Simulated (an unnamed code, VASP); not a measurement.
# CrSe2: VASP beside the unnamed code

The input INCAR:

```
SYSTEM = CrSe2
  ALGO = Fast
  DIPOL = 0.5 0.5 0.500
  EDIFF = 1E-6
  ENCUT = 520
  GGA = PE
  IDIPOL = 3
  ISIF = 2
  ISMEAR = 0
  IVDW = 12
  LASPH = .TRUE.
  LCHARG = .FALSE.
  LDIPOL = .TRUE.
  LREAL = .FALSE.
  LWAVE = .FALSE.
  NBANDS = 19
  NELM = 100
  PREC = Accurate
  SIGMA = 0.02
```

KPOINTS

```
k-points
0
G
  12 12 1
  0 0 0
```

File POSCAR:

```
CrSe2
1.0
    3.1731508476      0.0000000000      0.0000000000
   -1.5865754238      2.7480292441      0.0000000000
    0.0000000000      0.0000000000     32.0000000000
Cr Se
1 2
Direct
    0.0000000000      0.0000000000      0.5000000000
    0.3333333333      0.6666666667      0.5491733298
    0.3333333333      0.6666666667      0.4508266702
```

Input for the unnamed code:

```yaml
crystal:
  lattice:
    - [3.1731508476, 0.0, 0.0]
    - [-1.5865754238, 2.7480292441, 0.0]
    - [0.0, 0.0, 32.0]
  atoms:
    - { symbol: Cr, position: [0.0, 0.0, 0.5] }
    - { symbol: Se, position: [0.3333333333, 0.6666666667, 0.5491733298] }
    - { symbol: Se, position: [0.3333333333, 0.6666666667, 0.4508266702] }
  periodic: [true, true, false]
basis:
  ecutwfc: 420
kpoints:
  mp_grid: { grid: [12, 12, 1] }
  band_path: { path: [VBM, CBM], npoints: 2 }
hamiltonian:
  xc: pbe
  dispersion: d3bj
scf:
  occupations: { method: gaussian, width: 0.02 }
output:
  forces: true
  stress: true
  eigenvalues: true
```

Alike in both runs: task single point; functional PBE; dispersion D3(BJ); k mesh 12 × 12 × 1; occupations gaussian, width 0.02 eV; no spin polarisation.

|  | VASP | unnamed code |
| --- | --- | --- |
| version | VASP 6.6.1 | unnamed code |
| potentials or method | VASP PAW PBE potentials, release 64 (Cr_pv, Se) | scalar-relativistic, plane waves, PAW |
| plane-wave cutoff (eV) | 520 | 420 |
| valence electrons in the cell | 24 | 46 |

VASP gave:

```
gap on the k mesh at the Fermi level (eV) : 0.80
least direct gap on the mesh (eV)         : 0.80
rms of the force components (eV/Å)        : 0.009
```

Task: What did the unnamed code give for the same quantities?

Result: gap on the k mesh at the Fermi level (eV): 0.81; least direct gap on the mesh (eV): 0.81; rms of the force components (eV/Å): 0.001.

Atom by atom the forces differ by 0.008 eV/Å (rms over components). The two sets of potentials don't hold the same shells in valence.

A hybrid or GW would open this gap; PBE tends to underestimate it. Spin polarisation is off, so any magnetic state and its effect on volume and gap are missing.
